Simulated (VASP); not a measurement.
Level of theory: PBE GGA, VASP's PBE PAW potentials (set 64) (plane waves; VASP).

A VASP calculation is set up with these files.

**POSCAR**
```
Be
1.0
  1.1450000000  -1.9831980000   0.0000000000
  1.1450000000   1.9831980000   0.0000000000
  0.0000000000   0.0000000000   3.5800000000
Be
2
direct
  0.3333330000   0.6666670000   0.2500000000
  0.6666670000   0.3333330000   0.7500000000
```

### KPOINTS
```
Automatic mesh
0
Gamma
11 11 6
0 0 0
```

### INCAR
```
ALGO = Normal
EDIFF = 1E-6
EDIFFG = -0.01
ENCUT = 300
GGA = PE
IBRION = 2
ISIF = 3
ISMEAR = -1
LASPH = .True.
LCHARG = .False.
LREAL = .False.
LWAVE = .False.
NELM = 100
NSW = 50
PREC = Accurate
SIGMA = 0.1
SYSTEM = Be
```

POTCAR, in this order: Be (PBE.64 set). Program: vasp_std.

At this cut-off the stress carries a Pulay error, which pulls relaxed volumes low. Energy and stress use the plane-wave basis of the starting cell.

Task: What does the run give for the energy per atom (σ→0), volume per atom, band gap (on the k-mesh)?

Result: 
```json
{
  "energy per atom (σ→0)": "-3.757 eV/atom",
  "band gap (on the k-mesh)": "none (metal, semimetal or under 0.01 eV)",
  "volume_per_atom": "7.92 Å³/atom"
}
```

OSZICAR:
```
...
       N       E                     dE             d eps       ncg     rms          rms(c)
DAV:   1    -0.751797778816E+01    0.49152E-06   -0.12754E-05   984   0.437E-02    0.140E-03
DAV:   2    -0.751797792188E+01   -0.13371E-06   -0.14039E-08   480   0.117E-03
   4 F= -.75179779E+01 E0= -.75139267E+01  d E =-.463017E-02
       N       E                     dE             d eps       ncg     rms          rms(c)
DAV:   1    -0.751800089255E+01   -0.23104E-04   -0.22184E-04   954   0.102E-01    0.532E-03
DAV:   2    -0.751800049541E+01    0.39713E-06   -0.87079E-07   798   0.785E-03
   5 F= -.75180005E+01 E0= -.75139260E+01  d E =-.225735E-04
```

The structure is a typed Be crystal (P6_3/mmc). This run relaxes it. Symmetry was kept, so distortions that lower it aren't found. The run is one of a series of settings (EDIFFG = -0.01, IBRION = 2, ISIF = 3, NSW = 50 against the base run), some of them coarse on purpose.
